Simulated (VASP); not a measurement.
Here is the system:

```
Mo
1.0
   -1.58000     1.58000     1.58000
    1.58000    -1.58000     1.58000
    1.58000     1.58000    -1.58000
Mo
1
Cartesian
  0.00000   0.00000   0.00000
```

The numbers are results of PBE GGA, VASP's PBE PAW potentials (set 64) (plane waves; VASP 6.6.1), not measurements. Settings: 480 eV cut-off, 16×16×16 Γ-centred mesh, first-order Methfessel-Paxton smearing of 0.10 eV, potentials Mo_sv.

Each relaxation starts from this cell, which is not the zero-pressure one: at this level it is already under 0.50 GPa, so the volume changes below count from that pressure. Other phases were not tried.

**Question.** The cell is relaxed at 2 GPa. What happens?

**Answer.** The volume per atom goes from 15.78 to 15.69 Å³ (-0.6 %), and the cell becomes a = b = c = 3.154 Å, α = β = γ = 90.00°, space group Im-3m.

**Question.** The cell is relaxed at 10 GPa. What happens?

**Answer.** The volume per atom goes from 15.78 to 15.26 Å³ (-3.3 %), and the cell becomes a = b = c = 3.1251 Å, α = β = γ = 90.00°, space group Im-3m.

Failed runs are left out, and for metals the shear rows, which the mesh's noise covers.

The compound is Mo in the bcc structure.
